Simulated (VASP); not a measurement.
OSZICAR of a VASP run on CsI (CsCl type):

### OSZICAR
```
       N       E                     dE             d eps       ncg     rms          rms(c)
DAV:   1     0.904743730220E+02    0.90474E+02   -0.59949E+03   480   0.106E+03
DAV:   2     0.110903529843E+01   -0.89365E+02   -0.83033E+02   724   0.162E+02
DAV:   3    -0.581144557708E+01   -0.69205E+01   -0.68935E+01   604   0.527E+01
DAV:   4    -0.590427598141E+01   -0.92830E-01   -0.92810E-01   552   0.747E+00
DAV:   5    -0.590549314040E+01   -0.12172E-02   -0.12171E-02   600   0.898E-01    0.140E+00
DAV:   6    -0.579645834968E+01    0.10903E+00   -0.14569E-01   532   0.186E+00    0.102E+00
DAV:   7    -0.577249520317E+01    0.23963E-01   -0.11569E-01   536   0.169E+00    0.491E-01
DAV:   8    -0.577435890515E+01   -0.18637E-02   -0.75953E-03   524   0.568E-01    0.814E-02
DAV:   9    -0.577457904753E+01   -0.22014E-03   -0.60682E-04   568   0.167E-01    0.613E-02
DAV:  10    -0.577464558173E+01   -0.66534E-04   -0.11225E-04   560   0.647E-02    0.129E-02
DAV:  11    -0.577464375690E+01    0.18248E-05   -0.36794E-05   548   0.315E-02    0.431E-03
DAV:  12    -0.577464389736E+01   -0.14045E-06   -0.31177E-06   564   0.117E-02
   1 F= -.57746439E+01 E0= -.57746439E+01  d E =-.577464E+01
```

Task: Which electronic solver shows in the log?

Result: It is blocked Davidson (ALGO = Normal, or the opening steps of other solvers). The INCAR had ALGO = Normal.

Task: Can the final energy be trusted as converged?

Result: The run converged. It stopped with EDIFF = 1E-6, NELM = 100, NSW = 40 and EDIFFG = -0.02 after 1 ionic step (PBEsol GGA, plane waves, VASP's PBE PAW potentials (set 64)).

The compound is CsI in the CsCl type structure. It was relaxed first.
